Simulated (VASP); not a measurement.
# AsH₃: convergence, molecular dynamics at constant energy

AsH₃, molecule in box, 4 atoms in the cell. PBE, molecular dynamics; PAW potentials As, H (PBE set). VASP 6.6.1.

Wanted: spread of the conserved energy within 1 meV/atom.

Ensemble: NVE; Temperature set (K): 600; Hydrogen mass (amu): natural.

POSCAR:
```
AsH3
1.0
   12.0000000000      0.0000000000      0.0000000000
    0.0000000000     11.0000000000      0.0000000000
    0.0000000000      0.0000000000     11.0000000000
As H
1 3
Direct
    0.4886875000      0.5496545500      0.4586863600
    0.5358291700      0.5626272700      0.5864500000
    0.4176708300      0.4411909100      0.4956954500
    0.5844958300      0.4678272700      0.4197318200
```

## Time step (fs)

| Time step (fs) | Spread of the conserved energy (meV/atom) | Time (s) |
|---|---|---|
| 3 | 24.2 | 56 |
| 2 | 6.4 | 68 |
| 1.5 | 3.0 | 73 |
| 1 | 1.2 | 81 |
| 0.75 | 0.6 | 102 |
| 0.5 | 0.3 | 138 |
| 0.25 (reference) | 0.1 | 221 |

Chosen: 0.75, the loosest value from which every tighter one stays within the tolerance.

## All choices together

| Input | Spread of the conserved energy (meV/atom) | Time (s) |
|---|---|---|
| chosen settings | 0.6 | 102 |
| reference settings throughout | 0.1 | 221 |

The tolerance is met.

## The input

INCAR:
```
GGA = PE ; PREC = Normal
ENCUT = 250 ; EDIFF = 1E-6
NELMIN = 4 ; NELM = 60
ALGO = Normal ; LREAL = Auto
LASPH = True ; ISMEAR = 0
SIGMA = 0.05 ; ISYM = 0
LWAVE = False ; LCHARG = False
IBRION = 0 ; NSW = 53
POTIM = 0.75 ; TEBEG = 600
MDALGO = 1 ; ANDERSEN_PROB = 0.0
ISIF = 0 ; RANDOM_SEED = 170327 0 0
NCORE = 4
```

KPOINTS:
```
k-points
0
Gamma
  1 1 1
```

Commands:
```
cat potpaw_PBE.64/As/POTCAR potpaw_PBE.64/H/POTCAR > POTCAR
mpirun -np 4 vasp_gam > vasp.out
```

Limits: 40 fs of 4 atoms are too short for converged averages.

The chosen input took VASP 6.6.1 102 s on 4 cores (Intel Xeon Platinum 8488C (Sapphire Rapids)), a shared host.

## An input that fails: time step far too long

It runs to its end, but gives no usable result.

Changed tags against the starting input:
```
- NSW = 80
- POTIM = 0.5
+ NSW = 20
+ POTIM = 5
```
